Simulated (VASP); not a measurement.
All values below come from LDA (Ceperley-Alder, Perdew-Zunger), VASP's LDA PAW potentials (set 64) (plane waves; VASP).

VASP ran on this input.

**POSCAR**
```
PtS2
1.0
  1.7797319796  -3.0825862841   0.0000000000
  1.7797319796   3.0825862841   0.0000000000
  0.0000000000   0.0000000000   4.5477231460
Pt S
1 2
Cart
  0.0000000000   0.0000000000   0.0000000000
  1.7797319796   1.0275308164   1.1902661507
  1.7797319796  -1.0275308164   3.3574569953
```

### INCAR
```
# general
SYSTEM   =  PtS2
PREC     =  Accurate
ENCUT    =  400
LREAL    =  .FALSE.   # projection in real space or not
LASPH    =  .TRUE.

# electronic loop
EDIFF    =  1E-6
NELM     =  100   # most electronic steps
ALGO     =  Normal   # blocked Davidson
LMAXMIX  =  6

# smearing
ISMEAR   =  1   # Methfessel-Paxton
SIGMA    =  0.1   # width (eV)

# ions
IBRION   =  2   # conjugate gradients
NSW      =  60
ISIF     =  3   # ions, shape and volume
EDIFFG   =  -0.02   # ionic stop

# output
LWAVE    =  .FALSE.
LCHARG   =  .FALSE.
```

KPOINTS:
```
Automatic mesh
0
G
 9 9 6
0 0 0
```

POTCAR, in this order: Pt S (LDA.64 set). Program: vasp_std.

Output of the run:

**OUTCAR**
```
 ion  position               nearest neighbor table
   1  0.000  0.000  0.000-   2 2.37   3 2.37   3 2.37   2 2.37   3 2.37   2 2.37
   2  0.333  0.667  0.262-   1 2.37   1 2.37   1 2.37
   3  0.667  0.333  0.738-   1 2.37   1 2.37   1 2.37
  LATTYP: Found a hexagonal cell.
 ALAT       =     3.5594640212
 C/A-ratio  =     1.2776426785
 Subroutine PRICEL returns:
 Original cell was already a primitive cell.
 Subroutine GETGRP returns: Found 12 space group operations
The static configuration has the point symmetry D_3d.
The dynamic configuration has the point symmetry D_3d.
 Subroutine INISYM returns: Found 12 space group operations
 Subroutine IBZKPT returns following result:
 Found     62 irreducible k-points:

 Following reciprocal coordinates:
            Coordinates               Weight
  0.000000  0.000000  0.000000      1.000000
  0.111111 -0.000000  0.000000      6.000000
  0.222222 -0.000000  0.000000      6.000000
  0.333333  0.000000  0.000000      6.000000
  0.444444 -0.000000  0.000000      6.000000
  0.111111  0.111111  0.000000      6.000000
  0.222222  0.111111  0.000000     12.000000
  0.333333  0.111111  0.000000     12.000000
  0.444444  0.111111  0.000000      6.000000
  0.222222  0.222222  0.000000      6.000000
  0.333333  0.222222  0.000000     12.000000
  0.333333  0.333333  0.000000      2.000000
  0.000000  0.000000  0.166667      2.000000
  0.111111 -0.000000  0.166667      6.000000
 -0.000000  0.111111  0.166667      6.000000
  0.222222 -0.000000  0.166667      6.000000
 -0.000000  0.222222  0.166667      6.000000
  0.333333  0.000000  0.166667      6.000000
  0.000000  0.333333  0.166667      6.000000
  0.444444 -0.000000  0.166667      6.000000
 -0.000000  0.444444  0.166667      6.000000
  0.111111  0.111111  0.166667     12.000000
...
```

OSZICAR:
```
       N       E                     dE             d eps       ncg     rms          rms(c)
DAV:   1     0.930719760761E+02    0.93072E+02   -0.91892E+03  1924   0.106E+03
DAV:   2    -0.158457601413E+02   -0.10892E+03   -0.10659E+03  2420   0.225E+02
DAV:   3    -0.194836552332E+02   -0.36379E+01   -0.36240E+01  2322   0.455E+01
DAV:   4    -0.195178414291E+02   -0.34186E-01   -0.34182E-01  2462   0.483E+00
DAV:   5    -0.195183955190E+02   -0.55409E-03   -0.55408E-03  2392   0.574E-01    0.195E+01
DAV:   6    -0.184839164700E+02    0.10345E+01   -0.75400E+00  1888   0.279E+01    0.126E+01
DAV:   7    -0.182529116112E+02    0.23100E+00   -0.13553E+00  1860   0.128E+01    0.584E+00
DAV:   8    -0.182179563275E+02    0.34955E-01   -0.85060E-02  2217   0.231E+00    0.128E+00
DAV:   9    -0.182131027428E+02    0.48536E-02   -0.11103E-02  2217   0.115E+00    0.248E-01
DAV:  10    -0.182131180662E+02   -0.15323E-04   -0.15055E-03  2252   0.294E-01    0.819E-02
DAV:  11    -0.182131223159E+02   -0.42497E-05   -0.52185E-05  2399   0.708E-02    0.384E-02
DAV:  12    -0.182131209740E+02    0.13419E-05   -0.60933E-06  2179   0.263E-02    0.884E-03
DAV:  13    -0.182131207657E+02    0.20828E-06   -0.10215E-06  1168   0.913E-03
   1 F= -.18213121E+02 E0= -.18213307E+02  d E =-.182131E+02
       N       E                     dE             d eps       ncg     rms          rms(c)
DAV:   1    -0.182133688705E+02   -0.24790E-03   -0.65467E-03  1923   0.654E-01    0.918E-02
DAV:   2    -0.182131953287E+02    0.17354E-03   -0.10085E-03  2133   0.325E-01    0.689E-02
DAV:   3    -0.182131696788E+02    0.25650E-04   -0.96626E-05  2119   0.101E-01    0.262E-02
DAV:   4    -0.182131625322E+02    0.71466E-05   -0.29734E-05  2091   0.343E-02    0.111E-02
DAV:   5    -0.182131620784E+02    0.45378E-06   -0.14535E-06  1301   0.126E-02
   2 F= -.18213162E+02 E0= -.18213348E+02  d E =-.413127E-04
```

File OUTCAR:
```
------------------------ aborting loop because EDIFF is reached ----------------------------------------
  FORCE on cell =-STRESS in cart. coord.  units (eV):
  Direction    XX          YY          ZZ          XY          YZ          ZX
  --------------------------------------------------------------------------------------
  Total        0.0551462      0.0551462      0.0090734      0.0000000      0.0000000      0.0000000
  in kB        1.7721650      1.7721651      0.2915794      0.0000000      0.0000000      0.0000000
  external PRESSURE =       1.2786365 kB  Pullay stress =       0.0000000 kB
  volume of cell :       49.86
      direct lattice vectors                 reciprocal lattice vectors
     1.779780388 -3.082670129  0.000000000     0.280933537 -0.162197050  0.000000000
     1.779780388  3.082670129 -0.000000000     0.280933537  0.162197050  0.000000000
     0.000000000  0.000000000  4.543580996     0.000000000  0.000000000  0.220090717
 POSITION                                       TOTAL-FORCE (eV/Angst)
 -----------------------------------------------------------------------------------
      3.55956      0.00000     -0.00000         0.000000     -0.000000      0.000000
      1.77978      1.02756      1.18819        -0.000000      0.000000      0.004204
      1.77978     -1.02756      3.35539         0.000000     -0.000000     -0.004204
 -----------------------------------------------------------------------------------
    total drift:                               -0.000000     -0.000000     -0.000000
  FREE ENERGIE OF THE ION-ELECTRON SYSTEM (eV)
  ---------------------------------------------------
  free  energy   TOTEN  =       -18.2131620784 eV

  energy  without entropy=      -18.2137184461  energy(sigma->0) =      -18.21334753

 reached required accuracy - stopping structural energy minimisation
```
(Selected blocks of OUTCAR.)

### CONTCAR
```
PtS2
   1.00000000000000
     1.7797803876479235   -3.0826701293043395    0.0000000000000000
     1.7797803876479235    3.0826701293043395   -0.0000000000000000
     0.0000000000000000    0.0000000000000000    4.5435809962220706
  Pt              S
     1     2
Direct
     1.0000000000000000    1.0000000000000000    0.0000000000000000
     0.3333330000000032    0.6666669999999968    0.2615105617904437
     0.6666669999999968    0.3333330000000032    0.7384894382095564
```

The compound is PtS2 in the 1T layered structure. This run relaxes it. Symmetry was kept, so distortions that lower it aren't found. The start is the result of an earlier pass.
